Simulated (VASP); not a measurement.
# BI₃: training a force field on the fly

BI₃, molecule in box, 4 atoms in the cell. PBE, machine-learned force field trained on the fly; PAW potentials I, B (PBE set).

## Input

INCAR.step1:
```
PREC     = Normal         # precision mode
ENCUT    = 320            # plane-wave cutoff, eV
EDIFF    = 1E-5           # SCF threshold, eV
LREAL    = F              # projectors in reciprocal space
ALGO     = Fast           # electronic algorithm
NELMIN   = 4            
NELM     = 100            # most SCF steps
ISYM     = 0            
ISMEAR   = 0              # smearing method
SIGMA    = 0.05           # smearing width, eV
LWAVE    = F              # write WAVECAR
LCHARG   = F              # write CHGCAR
IBRION   = 0              # ionic algorithm
ISIF     = 2              # what is computed and relaxed
TEBEG    = 300          
POTIM    = 0.7            # step
RANDOM_SEED= 670201 0 0   
MDALGO   = 1            
ANDERSEN_PROB= 0.1          
NSW      = 160            # ionic steps
ML_LMLFF = T            
ML_MODE  = train        
ML_CTIFOR= 1E-6         
ML_WTSIF = 1E-10        
ML_NMDINT= 1            
ML_ICRITERIA= 0             
```

INCAR.step2, as INCAR.step1 but for:
```
- TEBEG = 300
- RANDOM_SEED = 670201 0 0
- MDALGO = 1
- ANDERSEN_PROB = 0.1
- NSW = 160
- ML_CTIFOR = 1E-6
- ML_NMDINT = 1
- ML_ICRITERIA = 0
+ TEBEG = 180
+ RANDOM_SEED = 726554 0 0
+ MDALGO = 3
+ LANGEVIN_GAMMA = 10 10
+ NSW = 2500
+ TEEND = 375
+ ML_CTIFOR = 0.02
+ ML_NMDINT = 2
```

INCAR.step3:
```
PREC     = Normal         # precision mode
ENCUT    = 320            # plane-wave cutoff, eV
EDIFF    = 1E-5           # SCF threshold, eV
LREAL    = F              # projectors in reciprocal space
ALGO     = Fast           # electronic algorithm
NELMIN   = 4            
NELM     = 100            # most SCF steps
ISYM     = 0            
ISMEAR   = 0              # smearing method
SIGMA    = 0.05           # smearing width, eV
LWAVE    = F              # write WAVECAR
LCHARG   = F              # write CHGCAR
ML_LMLFF = T            
ML_MODE  = refit        
ML_WTSIF = 1E-10         
```

INCAR.step4:
```
PREC     = Normal         # precision mode
ENCUT    = 320            # plane-wave cutoff, eV
ISYM     = 0            
ISMEAR   = 0              # smearing method
SIGMA    = 0.05           # smearing width, eV
LWAVE    = F              # write WAVECAR
LCHARG   = F              # write CHGCAR
ML_LMLFF = T            
ML_MODE  = run          
NWRITE   = 2            
IBRION   = -1             # ionic algorithm
NSW      = 0              # ionic steps
```

INCAR.step5:
```
PREC     = Normal         # precision mode
ENCUT    = 320            # plane-wave cutoff, eV
EDIFF    = 1E-5           # SCF threshold, eV
LREAL    = F              # projectors in reciprocal space
ALGO     = Fast           # electronic algorithm
NELMIN   = 4            
NELM     = 100            # most SCF steps
ISYM     = 0            
ISMEAR   = 0              # smearing method
SIGMA    = 0.05           # smearing width, eV
LWAVE    = F              # write WAVECAR
LCHARG   = F              # write CHGCAR
```

INCAR.step6:
```
PREC     = Normal         # precision mode
ENCUT    = 320            # plane-wave cutoff, eV
ISYM     = 0            
ISMEAR   = 0              # smearing method
SIGMA    = 0.05           # smearing width, eV
LWAVE    = F              # write WAVECAR
LCHARG   = F              # write CHGCAR
ML_LMLFF = T            
ML_MODE  = run          
NWRITE   = 0            
IBRION   = 2              # ionic algorithm
NSW      = 300            # ionic steps
EDIFFG   = -2E-4          # ionic threshold
ISIF     = 2              # what is computed and relaxed
```

INCAR.step9, as INCAR.step6 but for:
```
- IBRION = 2
- NSW = 300
- EDIFFG = -2E-4
- ISIF = 2
+ IBRION = 5
+ NFREE = 2
+ POTIM = 0.01
+ NSW = 1
```

KPOINTS:
```
k-points
0
Gamma
  1 1 1
```

POSCAR.step1:
```
BI3
1.0
    9.5000000000      0.0000000000      0.0000000000
    0.0000000000      8.5000000000      0.0000000000
    0.0000000000      0.0000000000      9.5000000000
I B
3 1
Direct
    0.3323526300      0.4505647000      0.6692684200
    0.6676473700      0.3669058800      0.4960157900
    0.4146684200      0.6330941200      0.3307315800
    0.4715526300      0.4835176500      0.4986684200
```

Commands (each step's output is kept before the next begins):
```
cat potpaw_PBE.64/I/POTCAR potpaw_PBE.64/B/POTCAR > POTCAR
cp INCAR.step1 INCAR
cp POSCAR.step1 POSCAR
mpirun -np 4 vasp_gam > vasp.out
cp ML_ABN ../ML_AB
cp CONTCAR POSCAR
cp ../ML_AB ML_AB
cp INCAR.step2 INCAR
mpirun -np 4 vasp_gam > vasp.out
cp ML_ABN ../ML_AB
cp CONTCAR POSCAR
cp ../ML_AB ML_AB
cp INCAR.step3 INCAR
mpirun -np 4 vasp_gam > vasp.out
cp ML_FFN ../ML_FF
cp ../ML_FF ML_FF
rm ML_AB
cp INCAR.step4 INCAR
mpirun -np 4 vasp_gam > vasp.out
cp INCAR.step5 INCAR
mpirun -np 4 vasp_gam > vasp.out
cp INCAR.step6 INCAR
cp POSCAR.step1 POSCAR
mpirun -np 4 vasp_gam > vasp.out
cp CONTCAR ../POSCAR.min
cp CONTCAR POSCAR
cp INCAR.step5 INCAR
mpirun -np 4 vasp_gam > vasp.out
cp INCAR.step4 INCAR
mpirun -np 4 vasp_gam > vasp.out
cp INCAR.step9 INCAR
mpirun -np 4 vasp_gam > vasp.out
# HESSEMAT: energy, positions and Cartesian Hessian from this step
cp HESSEMAT ../HESSEMAT
```

## Result

- Force error of the fit (eV/Å): 0.002
- Energy error of the fit (eV/atom): 0.0000
- DFT steps: 160

The training runs are MD at 180 to 375 K, 1.9 ps in all.

Between the last frame of the training run and the structure relaxed on the force field, the force field gives 0.050 eV and DFT 0.036 eV.

ML_LOGFILE.step1:
```
# STATUS This line describes the overall status of each step.
# STATUS
# STATUS nstep ..... MD time step or input structure counter
# STATUS state ..... One-word description of step action
# STATUS             - "accurate"  (1) : Errors are low, force field is used
# STATUS             - "threshold" (2) : Errors exceeded threshold, structure is sampled from ab initio
# STATUS             - "learning"  (3) : Stored configurations are used for training force field
# STATUS             - "critical"  (4) : Errors are high, ab initio sampling and learning is enforced
# STATUS             - "predict"   (5) : Force field is used in prediction mode only, no error checking
# STATUS             - "predfast"  (6) : Prediction mode only, no error checking, no error estimates
# STATUS             - "interval"  (7) : Errors exceeded threshold, but too close to last sampling (ML_NMDINT)
# STATUS is ........ Integer representation of above one-word description (integer in parenthesis)
# STATUS doabin .... Perform ab initio calculation (T/F)
# STATUS iff ....... Force field available (T/F, False after startup hints to possible convergence problems)
[... 34 lines left out ...]
BEEF                  157   1.06665233E-06   4.79165625E-04   2.46085118E-04   1.00000000E-06   2.20362098E-02   1.38745644E-02
BEEF                  158   1.05964035E-06   4.76007385E-04   2.47618267E-04   1.00000000E-06   2.17846082E-02   1.37169870E-02
BEEF                  159   1.05282277E-06   4.70007436E-04   2.45245472E-04   1.00000000E-06   2.17045362E-02   1.36570813E-02
BEEF                  160   1.06237557E-06   4.68507652E-04   2.47576549E-04   1.00000000E-06   2.16645009E-02   1.36213172E-02
ERR                   157   3.13304155E-05   3.31869532E-03   2.94613649E-01
ERR                   158   3.21899257E-05   3.30246288E-03   3.00066414E-01
ERR                   159   3.20632020E-05   3.34379569E-03   2.91308610E-01
ERR                   160   3.25016671E-05   3.29331992E-03   3.01002478E-01
```

ML_LOGFILE.step2:
```
# STATUS This line describes the overall status of each step.
# STATUS
# STATUS nstep ..... MD time step or input structure counter
# STATUS state ..... One-word description of step action
# STATUS             - "accurate"  (1) : Errors are low, force field is used
# STATUS             - "threshold" (2) : Errors exceeded threshold, structure is sampled from ab initio
# STATUS             - "learning"  (3) : Stored configurations are used for training force field
# STATUS             - "critical"  (4) : Errors are high, ab initio sampling and learning is enforced
# STATUS             - "predict"   (5) : Force field is used in prediction mode only, no error checking
# STATUS             - "predfast"  (6) : Prediction mode only, no error checking, no error estimates
# STATUS             - "interval"  (7) : Errors exceeded threshold, but too close to last sampling (ML_NMDINT)
# STATUS is ........ Integer representation of above one-word description (integer in parenthesis)
# STATUS doabin .... Perform ab initio calculation (T/F)
# STATUS iff ....... Force field available (T/F, False after startup hints to possible convergence problems)
[... 28 lines left out ...]
STATUS               2499  accurate  1      F      T      2499      2499
STATUS               2500  accurate  1      F      T      2500      2500
SPRSC                   0       160       160 I         20        20 B          9         9
BEEF                 2497   2.63614461E-05   1.30265752E-03   6.97569893E-04   2.00000000E-02   2.65711079E-02   1.53919693E-02
BEEF                 2498   2.63440176E-05   1.29938708E-03   6.94434856E-04   2.00000000E-02   2.65701482E-02   1.53701098E-02
BEEF                 2499   2.63453122E-05   1.29611379E-03   6.90097429E-04   2.00000000E-02   2.65637230E-02   1.53480442E-02
BEEF                 2500   2.63459400E-05   1.29018579E-03   6.81308330E-04   2.00000000E-02   2.65703604E-02   1.53301474E-02
ERR                     0   3.24368186E-05   3.29220436E-03   3.00747914E-01
```

ML_LOGFILE.step3:
```
# STATUS This line describes the overall status of each step.
# STATUS
# STATUS nstep ..... MD time step or input structure counter
# STATUS state ..... One-word description of step action
# STATUS             - "accurate"  (1) : Errors are low, force field is used
# STATUS             - "threshold" (2) : Errors exceeded threshold, structure is sampled from ab initio
# STATUS             - "learning"  (3) : Stored configurations are used for training force field
# STATUS             - "critical"  (4) : Errors are high, ab initio sampling and learning is enforced
# STATUS             - "predict"   (5) : Force field is used in prediction mode only, no error checking
# STATUS             - "predfast"  (6) : Prediction mode only, no error checking, no error estimates
# STATUS             - "interval"  (7) : Errors exceeded threshold, but too close to last sampling (ML_NMDINT)
# STATUS is ........ Integer representation of above one-word description (integer in parenthesis)
# STATUS doabin .... Perform ab initio calculation (T/F)
# STATUS iff ....... Force field available (T/F, False after startup hints to possible convergence problems)
[... 19 lines left out ...]
# BEEF bee_max_stress ... Bayesian error estimate of stresses (max) (kB)
# BEEF bee_ave_stress ... Bayesian error estimate of stresses (average) (kB)
# BEEF              nstep       bee_energy    bee_max_force    bee_ave_force        threshold   bee_max_stress   bee_ave_stress
# BEEF                  2                3                4                5                6                7                8
# SPRSC This line shows the results of sparsification regarding the number
# SPRSC of reference structures and local reference configurations.
# SPRSC
STATUS                  0  learning  3      T      F         0         0
STATUS                  1  accurate  1      F      T         1         1
SPRSC                   0       160       160 I         20        20 B          9         9
ERR                     0   1.56211218E-05   2.04129737E-03   5.84596503E-01
```

VASP 6.6.1 took 120 s on 4 cores (Intel Xeon Platinum 8488C (Sapphire Rapids)), a shared host.
